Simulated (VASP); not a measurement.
Calculation: PBE GGA, VASP's PBE PAW potentials (set 64) (plane waves; VASP 6.6.1).

Input for VASP

KPOINTS:
```
Automatic mesh
0
Gamma
4 4 4
0 0 0
```

### POSCAR
```
Cd4Hg4Te8
1.0
 -0.0011599284   6.6490635433   6.6489856839
  6.6490635433  -0.0011599284   6.6489856839
  6.6479036149   6.6479036149   0.0000000000
Hg Te Cd
4 8 4
Cart
 13.2965303064   6.6471805377   6.6491718721
  9.9724353865   6.6473236507   3.3250648608
  6.6484835791   3.3233718432   3.3250648608
  6.6483404661   6.6474667631   6.6491718721
  1.6620234203   1.6653201928   1.6620192358
  4.9825834228   4.9858801953   1.6620192358
  4.9851552912   1.6627483237   4.9880253895
  8.3118118670   4.9839953628   4.9880253895
  1.6634264855   4.9844771294   4.9848800988
  4.9833172010   8.3124900288   4.9848800988
  4.9858801953   4.9825834228   8.3110049197
  8.3132238077   8.3099270352   8.3110049197
  3.3229955109   9.9728117189   6.6490844785
  6.6473236507   9.9724353865   3.3246632488
  3.3233718432   6.6484835791   3.3246632488
  9.9716517905   9.9720590542   6.6490844785
```

### INCAR
```
! general
SYSTEM  = Cd4Hg4Te8
PREC    = Accurate
ENCUT   = 400
LREAL   = Auto   ! projection in real space or not
LASPH   = .TRUE.

! electronic loop
EDIFF   = 1E-6
NELM    = 100   ! most electronic steps
ALGO    = Normal
LMAXMIX = 6

! smearing
ISMEAR  = 1   ! Methfessel-Paxton
SIGMA   = 0.1

! functional
GGA     = PE   ! PBE

! ions
IBRION  = 2
NSW     = 60   ! most ionic steps
ISIF    = 3   ! ions, shape and volume
EDIFFG  = -0.02   ! ionic stop

! output
LWAVE   = .FALSE.
LCHARG  = .FALSE.
```

POTCAR, in this order: Hg Te Cd (PBE.64 set). Program: vasp_std.

**Question.** What will the output report for the number of irreducible k-points (NKPTS), largest plane-wave count, number of space-group operations, FFT grid (NGX, NGY, NGZ)?

**Answer.** 
| Quantity | Value |
|---|---|
| number of irreducible k-points (NKPTS) | 18 |
| largest plane-wave count | 10777 |
| number of space-group operations | 4 |
| FFT grid (NGX, NGY, NGZ) | 64 × 64 × 64 |
